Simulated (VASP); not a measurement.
Calculation: PBE GGA, VASP's PBE PAW potentials (set 64) (plane waves; VASP).

The input files of a VASP run:

**INCAR**
```
SYSTEM = AlSb
PREC = Accurate; ENCUT = 520; LREAL = .FALSE.
LASPH = .TRUE.
EDIFF = 1E-6; NELM = 100; ALGO = Normal
LMAXMIX = 4
ISMEAR = 0; SIGMA = 0.05
GGA = PE
LWAVE = .TRUE.; LCHARG = .FALSE.
```

**POSCAR**
```
AlSb
1
    0.0000000000     3.0845219230     3.0845219230
    3.0845219230     0.0000000000     3.0845219230
    3.0845219230     3.0845219230     0.0000000000
Al Sb
1 1
Direct
  0.0000000000   0.0000000000   0.0000000000
  0.2500000000   0.2500000000   0.2500000000
```

### KPOINTS
```
K-points
0
gamma
  6 6 6
0 0 0
```

POTCAR, in this order: Al Sb (PBE.64 set). Program: vasp_std.

Unless said otherwise, spin-orbit coupling is left out, though it shifts the bands of the heavy elements here.

### Question
Estimate the energy per atom (σ→0), pressure, band gap (on the k-mesh).

### Answer

| Item | Value |
|---|---|
| energy per atom (σ→0) | -4.096 eV/atom |
| band gap (on the k-mesh) | 1.24 eV |
| pressure | 1.64 GPa |

File OSZICAR:
```
...
DAV:   6    -0.821001466699E+01    0.64079E-01   -0.90131E-02   296   0.146E+00    0.212E+00
DAV:   7    -0.818990798891E+01    0.20107E-01   -0.90445E-02   312   0.163E+00    0.408E-01
DAV:   8    -0.819073162079E+01   -0.82363E-03   -0.65737E-03   256   0.476E-01    0.101E-01
DAV:   9    -0.819106043369E+01   -0.32881E-03   -0.58433E-04   336   0.162E-01    0.320E-02
DAV:  10    -0.819108017374E+01   -0.19740E-04   -0.24062E-05   352   0.293E-02    0.174E-02
DAV:  11    -0.819110924137E+01   -0.29068E-04   -0.54291E-05   272   0.495E-02    0.257E-03
DAV:  12    -0.819110964931E+01   -0.40794E-06   -0.41265E-07   320   0.510E-03
   1 F= -.81911096E+01 E0= -.81911096E+01  d E =-.848656E-12
```

The compound is AlSb in the zinc blende structure. The cell was held fixed at a = 6.169 Å, which is smaller than this level's own equilibrium, hence the positive pressure.
